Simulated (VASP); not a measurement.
# SrZn (Fm-3m) in VASP: single point with r2SCAN

Aim: the single point of SrZn with r2SCAN.

Program: VASP 6.6.1. These are calculated values, not measurements. Logs are shortened: lines on timing, memory, paths and dates and some standing lists are left out, and cuts for length are marked.

**1. The cell of the first run**

It takes space group Fm-3m (No. 225, cubic). The conventional cell has a = 5.791 Å, b = 5.791 Å, c = 5.791 Å, α = 90.00°, β = 90.00°, γ = 90.00°. Within 3.8 Å of Sr (site symmetry m-3m) lie 6 Zn at 2.90 Å. Within 3.8 Å of Zn (site symmetry m-3m) lie 6 Sr at 2.90 Å.

**2. Single point, r2SCAN**

Input file POSCAR:

```
SrZn
1.0
    0.0000000000      2.8956450000      2.8956450000
    2.8956450000      0.0000000000      2.8956450000
    2.8956450000      2.8956450000      0.0000000000
Sr Zn
1 1
Direct
    0.0000000000      0.0000000000      0.0000000000
    0.5000000000      0.5000000000      0.5000000000
```

Input file INCAR.step1:

```
  PREC = Accurate
  ENCUT = 550
  ISMEAR = 0
  SIGMA = 0.1183
  LREAL = F
  LASPH = T
  NELM = 120
  NBANDS = 18
  GGA = PE
  ALGO = Normal
  EDIFF = 1E-5
  LWAVE = T
  LCHARG = F
  GGA_COMPAT = F
```

Input file INCAR.step2:

```
  PREC = Accurate
  ENCUT = 550
  EDIFF = 1E-6
  ISMEAR = 0
  SIGMA = 0.1183
  LREAL = F
  LASPH = T
  NELM = 120
  ALGO = Normal
  ISIF = 2
  LWAVE = F
  LCHARG = F
  METAGGA = R2SCAN
  LMIXTAU = T
  NBANDS = 18
  ISTART = 1
  GGA_COMPAT = F
```

Input file KPOINTS:

```
regular mesh
0
Gamma
  10 10 10
```

Potentials or basis: VASP PAW PBE potentials, release 64 (Sr_sv, Zn).

Started as:

```
$ cat potpaw_PBE.64/Sr_sv/POTCAR potpaw_PBE.64/Zn/POTCAR > POTCAR
$ cp INCAR.step1 INCAR
$ mpirun -np 1 vasp_std > vasp.out
$ cp INCAR.step2 INCAR
$ mpirun -np 1 vasp_std > vasp.out
```

OUTCAR:

```text
PREC = Accurate
   ENCUT = 550
   EDIFF = 1E-6
   ISMEAR = 0
   LREAL = F
   LASPH = T
   NELM = 120
   ISIF = 2
   METAGGA = R2SCAN
   ISTART = 1

 ion  position               nearest neighbor table
   1  0.000  0.000  0.000-   2 2.90   2 2.90   2 2.90   2 2.90   2 2.90   2 2.90
   2  0.500  0.500  0.500-   1 2.90   1 2.90   1 2.90   1 2.90   1 2.90   1 2.90

  LATTYP: Found a face centered cubic cell.
 ALAT       =     5.7912900000

  Lattice vectors:

 A1 = (   0.0000000000,   2.8956450000,   2.8956450000)
 A2 = (   2.8956450000,   0.0000000000,   2.8956450000)
 A3 = (   2.8956450000,   2.8956450000,   0.0000000000)

Analysis of symmetry for initial positions (statically):
=====================================================================
 Subroutine PRICEL returns:
 Original cell was already a primitive cell.

 Routine SETGRP: Setting up the symmetry group for a
 face centered cubic supercell.

 Subroutine GETGRP returns: Found 48 space group operations
 (whereof 48 operations were pure point group operations)
 out of a pool of 48 trial point group operations.

The static configuration has the point symmetry O_h .

Analysis of symmetry for dynamics (positions and initial velocities):
=====================================================================
 Subroutine PRICEL returns:
 Original cell was already a primitive cell.

 Routine SETGRP: Setting up the symmetry group for a
 face centered cubic supercell.

 Subroutine GETGRP returns: Found 48 space group operations
 (whereof 48 operations were pure point group operations)
 out of a pool of 48 trial point group operations.

The dynamic configuration has the point symmetry O_h .

 Subroutine INISYM returns: Found 48 space group operations
 (whereof 48 operations are pure point group operations),
 and found     1 'primitive' translations

----------------------------------------------------------------------------------------

                                     Primitive cell

  volume of cell :      48.5586

  direct lattice vectors                    reciprocal lattice vectors
     0.000000000  2.895645000  2.895645000    -0.172673100  0.172673100  0.172673100
     2.895645000  0.000000000  2.895645000     0.172673100 -0.172673100  0.172673100
     2.895645000  2.895645000  0.000000000     0.172673100  0.172673100 -0.172673100

  length of vectors
     4.095060431  4.095060431  4.095060431     0.299078583  0.299078583  0.299078583

  position of ions in fractional coordinates (direct lattice)
     0.000000000  0.000000000  0.000000000
     0.500000000  0.500000000  0.500000000

  ion indices of the primitive-cell ions
   primitive index   ion index
                 1           1
                 2           2

----------------------------------------------------------------------------------------

 KPOINTS: regular mesh

Automatic generation of k-mesh.
 Grid dimensions read from file:
 generate k-points for:   10   10   10

 Generating k-lattice:

  Cartesian coordinates                     Fractional coordinates (reciprocal lattice)
    -0.017267310  0.017267310  0.017267310     0.100000000  0.000000000  0.000000000
     0.017267310 -0.017267310  0.017267310     0.000000000  0.100000000  0.000000000
     0.017267310  0.017267310 -0.017267310     0.000000000  0.000000000  0.100000000

  Length of vectors
     0.029907858  0.029907858  0.029907858

  Shift w.r.t. Gamma in fractional coordinates (k-lattice)
     0.000000000  0.000000000  0.000000000

 Subroutine IBZKPT returns following result:
 ===========================================

 Found     47 irreducible k-points:

 Following reciprocal coordinates:
            Coordinates               Weight
  0.000000  0.000000  0.000000      1.000000
  0.100000  0.000000  0.000000      8.000000
  0.200000  0.000000  0.000000      8.000000
  0.300000  0.000000  0.000000      8.000000
  0.400000  0.000000  0.000000      8.000000
  0.500000  0.000000  0.000000      4.000000
[... 16 lines left out ...]
  0.300000  0.300000  0.000000      6.000000
  0.400000  0.300000  0.000000     24.000000
 [... further k-points ...]
   k-points           NKPTS =     47   k-points in BZ     NKDIM =     47   number of bands    NBANDS=     18
   number of dos      NEDOS =    301   number of ions     NIONS =      2
   total plane-waves  NPLWV =  32768
   dimension x,y,z NGX =    32 NGY =   32 NGZ =   32
   dimension x,y,z NGXF=    64 NGYF=   64 NGZF=   64
   ions per type =               1   1
   NGX,Y,Z   is equivalent  to a cutoff of  12.99, 12.99, 12.99 a.u.
   NGXF,Y,Z  is equivalent  to a cutoff of  25.98, 25.98, 25.98 a.u.
 SYSTEM =  unknown system
   PREC   = accura    normal or accurate (medium, high low for compatibility)
   ISTART =      1    job   : 0-new  1-cont  2-samecut
   ICHARG =      0    charge: 1-file 2-atom 10-const
   ISPIN  =      1    spin polarized calculation?
   LNONCOLLINEAR =      F non collinear calculations
   LSORBIT =      F    spin-orbit coupling
   LASPH  =      T    aspherical Exc in radial PAW
   ENCUT  =  550.0 eV  40.42 Ry    6.36 a.u.   7.83  7.83  7.83*2*pi/ulx,y,z
   NELM   =    120;   NELMIN=  2; NELMDL=  0     # of ELM steps
   EDIFF  = 0.1E-05   stopping-criterion for ELM
   LREAL  =      F    real-space projection
   EDIFFG = 0.1E-04   stopping-criterion for IOM
   NSW    =      0    number of steps for IOM
   IBRION =     -1    ionic relax: 0-MD 1-quasi-New 2-CG
   NFREE  =      0    steps in history (QN), initial steepest desc. (CG)
   ISIF   =      2    stress and relaxation
   ISYM   =      2    0-nonsym 1-usesym 2-fastsym
   POTIM  = 0.5000    time-step for ionic-motion
   TEBEG  =    0.0;   TEEND  =   0.0 temperature during run
   PSTRESS=    0.0 pullay stress
   NELECT =      22.0000    total number of electrons
   NUPDOWN=      -1.0000    fix difference up-down
   EMIN   =  10.00;   EMAX   =-10.00  energy-range for DOS
   EFERMI =   0.00;   METHOD = LEGACY
   ISMEAR =     0;   SIGMA  =   0.12  broadening in eV -4-tet -1-fermi 0-gaus
   EFERMI_NEDOS =   21; number of points for ismear=-14 and -15
   IALGO  =     38    algorithm
   IMIX   =      4    mixing-type and parameters
     AMIX     =   0.40;   BMIX     =  1.00
     AMIX_MAG =   1.60;   BMIX_MAG =  1.00
  volume/ion in A,a.u.               =      24.28       163.84
  Fermi-wavevector in a.u.,A,eV,Ry     =   1.257362  2.376070 21.510263  1.580960
  Thomas-Fermi vector in A             =   2.391025
   LORBIT       =      0    0 simple, 1 ext, 2 COOP (PROOUT), +10 PAW based schemes
   METAGGA = R2SCAN    functional components
   LHFCALC =     F    Hartree Fock is set to
   AEXX    =    0.0000 exact exchange contribution
   IVDW    =     0    specifies the selected vdW correction
   LEPSILON=     F    determine dielectric tensor
   LRPA    =     F    only Hartree local field effects (RPA)
 non-spin polarized calculation
 Gauss-broadening in eV      SIGMA  =   0.12
  energy-cutoff  :      550.00
  volume of cell :       48.56
 maximum number of plane-waves:      1440
   NGX = 15   NGY = 15   NGZ = 15

 number of electron      22.0000011 magnetization

 Free energy of the ion-electron system (eV)
  ---------------------------------------------------
  ext. energy  EPLUGINS =         0.00000000
  ---------------------------------------------------
  free energy    TOTEN  =       -23.14206643 eV

  energy without entropy =      -23.12762143  energy(sigma->0) =      -23.13484393

 E-fermi :   3.0865     XC(G=0): -10.4717

 val. band max:        3.0474185076   @ k =  -0.3000   0.5000   0.2000
 cond. band min:       3.1087113191   @ k =  -0.4000   0.4000   0.2000
 fundamental gap:      0.0612928115
 Fermi energy:         3.0865033462

 k-point     1 :       0.0000    0.0000    0.0000
  band No.  band energies     occupation
      1     -33.4549      2.00000
      2     -14.8193      2.00000
      3     -14.8193      2.00000
      4     -14.8193      2.00000
      5      -5.1020      2.00000
      6      -5.1020      2.00000
[... 10 lines left out ...]
     17       8.3204      0.00000
     18       8.3204      0.00000

 k-point     2 :       0.1000    0.0000    0.0000
  band No.  band energies     occupation
      1     -33.4516      2.00000
      2     -14.8653      2.00000
      3     -14.8258      2.00000
      4     -14.8258      2.00000
      5      -5.0873      2.00000
      6      -5.0873      2.00000
[... 10 lines left out ...]
     17       9.6638      0.00000
     18       9.6638      0.00000

 k-point     3 :       0.2000    0.0000    0.0000
  band No.  band energies     occupation
      1     -33.4431      2.00000
      2     -14.9824      2.00000
      3     -14.8428      2.00000
      4     -14.8428      2.00000
      5      -5.0485      2.00000
      6      -5.0485      2.00000
[... 10 lines left out ...]
     17      11.4016      0.00000
     18      11.4016      0.00000

 k-point     4 :       0.3000    0.0000    0.0000
  band No.  band energies     occupation
      1     -33.4326      2.00000
      2     -15.1212      2.00000
      3     -14.8637      2.00000
      4     -14.8637      2.00000
      5      -5.0161      2.00000
      6      -5.0024      2.00000
[... 375 lines left out ...]
      4     -14.8647      2.00000
      5      -5.0466      2.00000
      6      -5.0206      2.00000
[... 10 lines left out ...]
     17      10.2291      0.00000
     18      12.1237      0.00000

 k-point    23 :       0.3000    0.3000    0.0000
  band No.  band energies     occupation
      1     -33.4259      2.00000
      2     -15.0981      2.00000
      3     -14.9145      2.00000
      4     -14.9145      2.00000
      5      -5.0982      2.00000
      6      -5.0697      2.00000
[... 10 lines left out ...]
     17      10.6258      0.00000
     18      12.0723      0.00000

 k-point    24 :       0.4000    0.3000    0.0000
  band No.  band energies     occupation
      1     -33.4194      2.00000
      2     -15.1449      2.00000
      3     -14.9456      2.00000
      4     -14.9316      2.00000
      5      -5.0985      2.00000
      6      -5.0513      2.00000
[... 10 lines left out ...]
     17      10.6414      0.00000
     18      12.5251      0.00000

 [... further k-points ...]

------------------------ aborting loop because EDIFF is reached ----------------------------------------

  FORCE on cell =-STRESS in cart. coord.  units (eV):
  Direction    XX          YY          ZZ          XY          YZ          ZX
  --------------------------------------------------------------------------------------
  -------------------------------------------------------------------------------------
  Total        5.4267248      5.4267248      5.4267248      0.0000000      0.0000000      0.0000000
  in kB      179.0533434    179.0533434    179.0533434      0.0000000      0.0000000      0.0000000
  external PRESSURE =     179.0533434 kB  Pullay stress =       0.0000000 kB

 VOLUME and BASIS-vectors are now :
 -----------------------------------------------------------------------------
  energy-cutoff  :      550.00
  volume of cell :       48.56
      direct lattice vectors                 reciprocal lattice vectors
     0.000000000  2.895645000  2.895645000    -0.172673100  0.172673100  0.172673100
     2.895645000  0.000000000  2.895645000     0.172673100 -0.172673100  0.172673100
     2.895645000  2.895645000  0.000000000     0.172673100  0.172673100 -0.172673100

 POSITION                                       TOTAL-FORCE (eV/Angst)
 -----------------------------------------------------------------------------------
      0.00000      0.00000      0.00000         0.000000     -0.000000     -0.000000
      2.89565      2.89565      2.89565        -0.000000      0.000000      0.000000
 -----------------------------------------------------------------------------------
    total drift:                                0.000000     -0.000000      0.000000

  FREE ENERGIE OF THE ION-ELECTRON SYSTEM (eV)
  ---------------------------------------------------
  free  energy   TOTEN  =       -23.1420664269 eV

  energy  without entropy=      -23.1276214343  energy(sigma->0) =      -23.13484393
```

It took 2.3 min on 1 thread of Intel Xeon 8481C, shared host; peak memory 0.21 GiB.

Results:

| Property | Result |
| --- | --- |
| Free energy | -23.1421 eV |
| Pressure | 17.9 GPa |
| Band gap on the k mesh | zero (bands 11 and 12 overlap by 3.42 eV) |

Caveat: the cell stands under pressure; the PAW data sets were made with another functional, which shifts forces and pressure a little.

The gap in the log of VASP goes by the Fermi energy; the results here count the filled bands.